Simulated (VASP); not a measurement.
Output of a VASP run:

OSZICAR:
```
       N       E                     dE             d eps       ncg     rms          rms(c)
DAV:   1     0.777260251546E+02    0.77726E+02   -0.59548E+03   646   0.113E+03
DAV:   2    -0.412459211179E+01   -0.81851E+02   -0.76811E+02   954   0.299E+02
DAV:   3    -0.107814725476E+02   -0.66569E+01   -0.65529E+01  1056   0.673E+01
DAV:   4    -0.108952973219E+02   -0.11382E+00   -0.11367E+00  1030   0.779E+00
DAV:   5    -0.108974142076E+02   -0.21169E-02   -0.21161E-02   991   0.965E-01    0.147E+01
DAV:   6    -0.106105580158E+02    0.28686E+00   -0.85958E-01  1028   0.567E+00    0.102E+01
DAV:   7    -0.106272932398E+02   -0.16735E-01   -0.18996E-01  1078   0.294E+00    0.301E+00
DAV:   8    -0.106282551318E+02   -0.96189E-03   -0.27741E-02  1009   0.115E+00    0.102E-01
DAV:   9    -0.106286072300E+02   -0.35210E-03   -0.83313E-04   846   0.252E-01    0.115E-01
DAV:  10    -0.106289183718E+02   -0.31114E-03   -0.47606E-04   834   0.165E-01    0.665E-02
DAV:  11    -0.106289085187E+02    0.98531E-05   -0.71658E-05  1052   0.610E-02    0.186E-02
DAV:  12    -0.106289094418E+02   -0.92310E-06   -0.31498E-06   805   0.148E-02    0.131E-02
DAV:  13    -0.106289094269E+02    0.14901E-07   -0.64172E-07  1092   0.725E-03
   1 F= -.10628909E+02 E0= -.10628909E+02  d E =-.314228E-14
```

**OUTCAR**
```
------------------------ aborting loop because EDIFF is reached ----------------------------------------
  FORCE on cell =-STRESS in cart. coord.  units (eV):
  Direction    XX          YY          ZZ          XY          YZ          ZX
  --------------------------------------------------------------------------------------
  Total        0.5774901      0.5774901      0.5774901     -0.0000000      0.0000000      0.0000000
  in kB       18.8059128     18.8059128     18.8059128     -0.0000000      0.0000000      0.0000000
  external PRESSURE =      18.8059128 kB  Pullay stress =       0.0000000 kB
  volume of cell :       49.20
      direct lattice vectors                 reciprocal lattice vectors
     0.000000000  2.908329296  2.908329296    -0.171920009  0.171920009  0.171920009
     2.908329296  0.000000000  2.908329296     0.171920009 -0.171920009  0.171920009
     2.908329296  2.908329296  0.000000000     0.171920009  0.171920009 -0.171920009
  FREE ENERGIE OF THE ION-ELECTRON SYSTEM (eV)
  ---------------------------------------------------
  free  energy   TOTEN  =       -10.6289094269 eV

  energy  without entropy=      -10.6289094269  energy(sigma->0) =      -10.62890943
```
(Selected blocks of OUTCAR.)

POSCAR:
```
EuS
1
    0.0000000000     2.9083292961     2.9083292961
    2.9083292961     0.0000000000     2.9083292961
    2.9083292961     2.9083292961     0.0000000000
Eu S
1 1
Direct
  0.0000000000   0.0000000000   0.0000000000
  0.5000000000   0.5000000000   0.5000000000
```

Write an INCAR and KPOINTS that could have produced this output.

Several could match; the one computed here: the input of the run itself, PBE GGA, plane waves, VASP's PBE PAW potentials (set 64).

### INCAR
```
SYSTEM = EuS
PREC = Accurate
ENCUT = 520
EDIFF = 1E-7
NELM = 100
ALGO = Normal
LREAL = .FALSE.
LASPH = .TRUE.
ISMEAR = 0
SIGMA = 0.05
GGA = PE
LMAXMIX = 6
LWAVE = .FALSE.
LCHARG = .FALSE.
ISIF = 2
```

**KPOINTS**
```
Regular mesh
0
G
 8 8 8
```

POTCAR, in this order: Eu_2 S (PBE.64 set). Program: vasp_std.

The 4f electrons are frozen in the core of the lanthanide potential, so 4f levels, which can set the real gap, and their magnetism are missing.

The compound is EuS in the rock salt structure. This cell is one point of a volume scan, at 0.97 of the reference volume.
